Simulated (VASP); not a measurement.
# SbPbO2 (P4/mmm) in VASP: single point with PBE+D3(BJ)

Aim: the single point of SbPbO2 with PBE+D3(BJ).

Everything below comes from runs of VASP 6.6.1. Logs are shortened: lines on timing, memory, paths and dates and some standing lists are left out, and cuts for length are marked.

### Step 1. Starting point

The structure is tetragonal, space group P4/mmm (No. 123). The conventional cell has a = 3.075 Å, b = 3.075 Å, c = 7.329 Å, α = 90.00°, β = 90.00°, γ = 90.00°. Sb (site symmetry 4/mmm) is surrounded by 8 O at 2.51 Å. Pb (site symmetry 4/mmm) has 2 O at 2.42 Å as nearest neighbours. Around O (site symmetry 4mm) lie 1 Pb at 2.42 Å and 1 O at 2.49 Å and 4 Sb at 2.51 Å.

The cell was built by a generator and needn't be a form met in nature.

### Step 2. Single point, PBE+D3(BJ)

Contents of INCAR:

```
PREC = Accurate
ENCUT = 520
EDIFF = 1E-6
ISMEAR = 0
SIGMA = 0.1
LREAL = F
LASPH = T
NELM = 100
ALGO = Fast
ISIF = 2
LWAVE = F
LCHARG = T
GGA = PE
IVDW = 12
LELF = T
LVHAR = T
NBANDS = 24
```

Contents of KPOINTS:

```
regular mesh
0
Gamma
  16 16 6
```

Contents of POSCAR:

```
SbPbO2
1.0
    3.0746579388      0.0000000000      0.0000000000
    0.0000000000      3.0746579388      0.0000000000
    0.0000000000      0.0000000000      7.3289395317
Sb Pb O
1 1 2
Direct
    0.5000000000      0.5000000000      0.5000000000
    0.0000000000      0.0000000000      0.0000000000
    0.0000000000      0.0000000000      0.3301725627
    0.0000000000      0.0000000000      0.6698274373
```

Potentials or basis: VASP PAW PBE potentials, release 64 (Sb, Pb_d, O).

Started as:

```bash
$ cat potpaw_PBE.64/Sb/POTCAR potpaw_PBE.64/Pb_d/POTCAR potpaw_PBE.64/O/POTCAR > POTCAR
$ mpirun -np 1 vasp_std > vasp.out
```

OUTCAR:

```text
PREC = Accurate
   ENCUT = 520
   EDIFF = 1E-6
   ISMEAR = 0
   LREAL = F
   LASPH = T
   NELM = 100
   ISIF = 2
   GGA = PE
   IVDW = 12
 IVDW          = 12

 ion  position               nearest neighbor table
   1  0.500  0.500  0.500-   3 2.51   4 2.51   3 2.51   4 2.51   3 2.51   4 2.51   3 2.51   4 2.51

   2  0.000  0.000  0.000-   3 2.42   4 2.42
   3  0.000  0.000  0.330-   2 2.42   1 2.51   1 2.51   1 2.51   1 2.51
   4  0.000  0.000  0.670-   2 2.42   1 2.51   1 2.51   1 2.51   1 2.51

  LATTYP: Found a simple tetragonal cell.
 ALAT       =     3.0746579388
 C/A-ratio  =     2.3836601266

  Lattice vectors:

 A1 = (   3.0746579388,   0.0000000000,   0.0000000000)
 A2 = (   0.0000000000,   3.0746579388,   0.0000000000)
 A3 = (   0.0000000000,   0.0000000000,   7.3289395317)

Analysis of symmetry for initial positions (statically):
=====================================================================
 Subroutine PRICEL returns:
 Original cell was already a primitive cell.

 Routine SETGRP: Setting up the symmetry group for a
 simple tetragonal supercell.

 Subroutine GETGRP returns: Found 16 space group operations
 (whereof 16 operations were pure point group operations)
 out of a pool of 16 trial point group operations.

The static configuration has the point symmetry D_4h.

Analysis of symmetry for dynamics (positions and initial velocities):
=====================================================================
 Subroutine PRICEL returns:
 Original cell was already a primitive cell.

 Routine SETGRP: Setting up the symmetry group for a
 simple tetragonal supercell.

 Subroutine GETGRP returns: Found 16 space group operations
 (whereof 16 operations were pure point group operations)
 out of a pool of 16 trial point group operations.

The dynamic configuration has the point symmetry D_4h.

 Subroutine INISYM returns: Found 16 space group operations
 (whereof 16 operations are pure point group operations),
 and found     1 'primitive' translations

----------------------------------------------------------------------------------------

                                     Primitive cell

  volume of cell :      69.2843

  direct lattice vectors                    reciprocal lattice vectors
     3.074657939  0.000000000  0.000000000     0.325239431  0.000000000  0.000000000
     0.000000000  3.074657939  0.000000000     0.000000000  0.325239431  0.000000000
     0.000000000  0.000000000  7.328939532     0.000000000  0.000000000  0.136445388

  length of vectors
     3.074657939  3.074657939  7.328939532     0.325239431  0.325239431  0.136445388

  position of ions in fractional coordinates (direct lattice)
     0.500000000  0.500000000  0.500000000
     0.000000000  0.000000000  0.000000000
     0.000000000  0.000000000  0.330172563
     0.000000000  0.000000000  0.669827437

  ion indices of the primitive-cell ions
   primitive index   ion index
                 1           1
                 2           2
                 3           3
                 4           4

----------------------------------------------------------------------------------------

 KPOINTS: regular mesh

Automatic generation of k-mesh.
 Grid dimensions read from file:
 generate k-points for:   16   16    6

 Generating k-lattice:

  Cartesian coordinates                     Fractional coordinates (reciprocal lattice)
     0.020327464  0.000000000  0.000000000     0.062500000  0.000000000  0.000000000
     0.000000000  0.020327464  0.000000000     0.000000000  0.062500000  0.000000000
     0.000000000  0.000000000  0.022740898     0.000000000  0.000000000  0.166666667

  Length of vectors
     0.020327464  0.020327464  0.022740898

  Shift w.r.t. Gamma in fractional coordinates (k-lattice)
     0.000000000  0.000000000  0.000000000

 Subroutine IBZKPT returns following result:
 ===========================================

 Found    180 irreducible k-points:

 Following reciprocal coordinates:
            Coordinates               Weight
  0.000000  0.000000  0.000000      1.000000
  0.062500  0.000000  0.000000      4.000000
  0.125000  0.000000  0.000000      4.000000
  0.187500  0.000000  0.000000      4.000000
  0.250000  0.000000  0.000000      4.000000
  0.312500  0.000000  0.000000      4.000000
[... 16 lines left out ...]
  0.437500  0.125000  0.000000      8.000000
  0.500000  0.125000  0.000000      4.000000
 [... further k-points ...]
   k-points           NKPTS =    180   k-points in BZ     NKDIM =    180   number of bands    NBANDS=     24
   number of dos      NEDOS =    301   number of ions     NIONS =      4
   total plane-waves  NPLWV =  32256
   dimension x,y,z NGX =    24 NGY =   24 NGZ =   56
   dimension x,y,z NGXF=    48 NGYF=   48 NGZF=  112
   ions per type =               1   1   2
   NGX,Y,Z   is equivalent  to a cutoff of  12.98, 12.98, 12.70 a.u.
   NGXF,Y,Z  is equivalent  to a cutoff of  25.95, 25.95, 25.41 a.u.
 SYSTEM =  unknown system
   PREC   = accura    normal or accurate (medium, high low for compatibility)
   ISTART =      0    job   : 0-new  1-cont  2-samecut
   ICHARG =      2    charge: 1-file 2-atom 10-const
   ISPIN  =      1    spin polarized calculation?
   LNONCOLLINEAR =      F non collinear calculations
   LSORBIT =      F    spin-orbit coupling
   LASPH  =      T    aspherical Exc in radial PAW
   ENCUT  =  520.0 eV  38.22 Ry    6.18 a.u.   5.72  5.72 13.63*2*pi/ulx,y,z
   NELM   =    100;   NELMIN=  2; NELMDL= -5     # of ELM steps
   EDIFF  = 0.1E-05   stopping-criterion for ELM
   LREAL  =      F    real-space projection
   EDIFFG = 0.1E-04   stopping-criterion for IOM
   NSW    =      0    number of steps for IOM
   IBRION =     -1    ionic relax: 0-MD 1-quasi-New 2-CG
   NFREE  =      0    steps in history (QN), initial steepest desc. (CG)
   ISIF   =      2    stress and relaxation
   ISYM   =      2    0-nonsym 1-usesym 2-fastsym
   POTIM  = 0.5000    time-step for ionic-motion
   TEBEG  =    0.0;   TEEND  =   0.0 temperature during run
   PSTRESS=    0.0 pullay stress
   NELECT =      31.0000    total number of electrons
   NUPDOWN=      -1.0000    fix difference up-down
   EMIN   =  10.00;   EMAX   =-10.00  energy-range for DOS
   EFERMI =   0.00;   METHOD = LEGACY
   ISMEAR =     0;   SIGMA  =   0.10  broadening in eV -4-tet -1-fermi 0-gaus
   EFERMI_NEDOS =   21; number of points for ismear=-14 and -15
   IALGO  =     68    algorithm
   IMIX   =      4    mixing-type and parameters
     AMIX     =   0.40;   BMIX     =  1.00
     AMIX_MAG =   1.60;   BMIX_MAG =  1.00
  volume/ion in A,a.u.               =      17.32       116.89
  Fermi-wavevector in a.u.,A,eV,Ry     =   1.252133  2.366188 21.331720  1.567837
  Thomas-Fermi vector in A             =   2.386048
   LORBIT       =      0    0 simple, 1 ext, 2 COOP (PROOUT), +10 PAW based schemes
   GGA     = PE    functional components
   LHFCALC =     F    Hartree Fock is set to
   AEXX    =    0.0000 exact exchange contribution
   IVDW    =    12    specifies the selected vdW correction
   LEPSILON=     F    determine dielectric tensor
   LRPA    =     F    only Hartree local field effects (RPA)
 non-spin polarized calculation
 RMM-DIIS sequential band-by-band and
 Gauss-broadening in eV      SIGMA  =   0.10
  energy-cutoff  :      520.00
  volume of cell :       69.28
 maximum number of plane-waves:      1888
 NGX is ok and might be reduce to    24
   NGX = 11   NGY = 11   NGZ = 27

 number of electron      31.0000008 magnetization

 Free energy of the ion-electron system (eV)
  ---------------------------------------------------
  ext. energy  EPLUGINS =         0.00000000
  ---------------------------------------------------
  free energy    TOTEN  =       -19.69194139 eV

  energy without entropy =      -19.68881840  energy(sigma->0) =      -19.69037989

 E-fermi :   7.0783     XC(G=0): -10.5155

 val. band max:        7.0550872473   @ k =   0.3750   0.0000   0.1667
 cond. band min:       7.1065968219   @ k =   0.3750   0.0625   0.0000
 fundamental gap:      0.0515095746
 Fermi energy:         7.0782839775

 k-point     1 :       0.0000    0.0000    0.0000
  band No.  band energies     occupation
      1     -11.9034      2.00000
      2     -10.5011      2.00000
      3     -10.1798      2.00000
      4      -9.6572      2.00000
      5      -9.3621      2.00000
      6      -9.3621      2.00000
[... 16 lines left out ...]
     23      14.9285      0.00000
     24      18.5325      0.00000

 k-point     2 :       0.0625    0.0000    0.0000
  band No.  band energies     occupation
      1     -11.8776      2.00000
      2     -10.4855      2.00000
      3     -10.1619      2.00000
      4      -9.6431      2.00000
      5      -9.3732      2.00000
      6      -9.3611      2.00000
[... 16 lines left out ...]
     23      15.3244      0.00000
     24      18.5061      0.00000

 k-point     3 :       0.1250    0.0000    0.0000
  band No.  band energies     occupation
      1     -11.8029      2.00000
      2     -10.4407      2.00000
      3     -10.1143      2.00000
      4      -9.5991      2.00000
      5      -9.4046      2.00000
      6      -9.3596      2.00000
[... 16 lines left out ...]
     23      16.0547      0.00000
     24      18.3382      0.00000

 k-point     4 :       0.1875    0.0000    0.0000
  band No.  band energies     occupation
      1     -11.6874      2.00000
      2     -10.3721      2.00000
      3     -10.0529      2.00000
      4      -9.5219      2.00000
      5      -9.4513      2.00000
      6      -9.3982      2.00000
[... 16 lines left out ...]
     23      16.9768      0.00000
     24      17.8440      0.00000

 k-point     5 :       0.2500    0.0000    0.0000
  band No.  band energies     occupation
      1     -11.5453      2.00000
      2     -10.2887      2.00000
      3      -9.9942      2.00000
      4      -9.5063      2.00000
      5      -9.4433      2.00000
      6      -9.4146      2.00000
[... 16 lines left out ...]
     23      17.0333      0.00000
     24      17.8942      0.00000

 k-point     6 :       0.3125    0.0000    0.0000
  band No.  band energies     occupation
      1     -11.3963      2.00000
      2     -10.2020      2.00000
      3      -9.9465      2.00000
      4      -9.5613      2.00000
      5      -9.4880      2.00000
      6      -9.3449      2.00000
[... 16 lines left out ...]
     23      16.1811      0.00000
     24      18.7549      0.00000
[... 379 lines left out ...]
 k-point    21 :       0.3125    0.1250    0.0000
  band No.  band energies     occupation
      1     -11.3181      2.00000
      2     -10.1594      2.00000
      3      -9.8339      2.00000
      4      -9.5558      2.00000
      5      -9.5359      2.00000
      6      -9.3854      2.00000
[... 16 lines left out ...]
     23      16.4123      0.00000
     24      18.9696      0.00000

 k-point    22 :       0.3750    0.1250    0.0000
  band No.  band energies     occupation
      1     -11.1928      2.00000
      2     -10.0876      2.00000
      3      -9.7944      2.00000
      4      -9.6026      2.00000
      5      -9.5754      2.00000
      6      -9.3809      2.00000
[... 16 lines left out ...]
     23      16.5860      0.00000
     24      18.3949      0.00000

 k-point    23 :       0.4375    0.1250    0.0000
  band No.  band energies     occupation
      1     -11.1064      2.00000
      2     -10.0375      2.00000
      3      -9.7704      2.00000
      4      -9.6346      2.00000
      5      -9.6019      2.00000
      6      -9.3779      2.00000
[... 16 lines left out ...]
     23      16.6138      0.00000
     24      18.0016      0.00000

 k-point    24 :       0.5000    0.1250    0.0000
  band No.  band energies     occupation
      1     -11.0756      2.00000
      2     -10.0194      2.00000
      3      -9.7623      2.00000
      4      -9.6462      2.00000
      5      -9.6112      2.00000
      6      -9.3768      2.00000
[... 16 lines left out ...]
     23      16.5234      0.00000
     24      17.8594      0.00000

 [... further k-points ...]

------------------------ aborting loop because EDIFF is reached ----------------------------------------

 Edisp (eV)   -1.16836

 E8    (eV) :    -0.5166

  FORCE on cell =-STRESS in cart. coord.  units (eV):
  Direction    XX          YY          ZZ          XY          YZ          ZX
  --------------------------------------------------------------------------------------
  -------------------------------------------------------------------------------------
  Total      -0.29100    -0.29100    -0.15062     0.00000    -0.00000    -0.00000
  in kB      -6.72926    -6.72926    -3.48309     0.00000    -0.00000    -0.00000
  external pressure =       -5.65 kB  Pullay stress =        0.00 kB

 VOLUME and BASIS-vectors are now :
 -----------------------------------------------------------------------------
  energy-cutoff  :      520.00
  volume of cell :       69.28
      direct lattice vectors                 reciprocal lattice vectors
     3.074657939  0.000000000  0.000000000     0.325239431  0.000000000  0.000000000
     0.000000000  3.074657939  0.000000000     0.000000000  0.325239431  0.000000000
     0.000000000  0.000000000  7.328939532     0.000000000  0.000000000  0.136445388

 POSITION                                       TOTAL-FORCE (eV/Angst)
 -----------------------------------------------------------------------------------
      1.53733      1.53733      3.66447         0.000000      0.000000      0.000000
      0.00000      0.00000      0.00000         0.000000      0.000000      0.000000
      0.00000      0.00000      2.41981         0.000000     -0.000000      0.055663
      0.00000      0.00000      4.90912        -0.000000      0.000000     -0.055663
 -----------------------------------------------------------------------------------
    total drift:                                0.000000      0.000000      0.000000

  FREE ENERGIE OF THE ION-ELECTRON SYSTEM (eV)
  ---------------------------------------------------
  free  energy   TOTEN  =       -20.8603051687 eV

  energy  without entropy=      -20.8571821786  energy(sigma->0) =      -20.85874367
```

Run time: 2.6 min. Hardware: 1 thread of Intel Xeon Platinum 8559C (Emerald Rapids), shared host; peak memory 0.4 GiB.

What came out:

| Property | Result |
| --- | --- |
| Free energy | -20.8603 eV |
| Pressure | -0.6 GPa |
| Largest force | 0.056 eV/Å |
| Band gap on the k mesh | none (metal or under the smearing width) |
| Dispersion energy per atom | -0.292 eV |

Forces on the atoms (eV/Å):
```
Sb   0.000  0.000  0.000
Pb   0.000  0.000  0.000
O    0.000  0.000  0.056
O    0.000  0.000 -0.056
```

Caveat: an odd number of electrons without spin polarisation forces a metal; a magnetic or distorted state may lie lower; pairwise dispersion overbinds metals, which lowers pressure and volume. Spin-orbit coupling is left out, which matters for the levels of Pb, Sb.
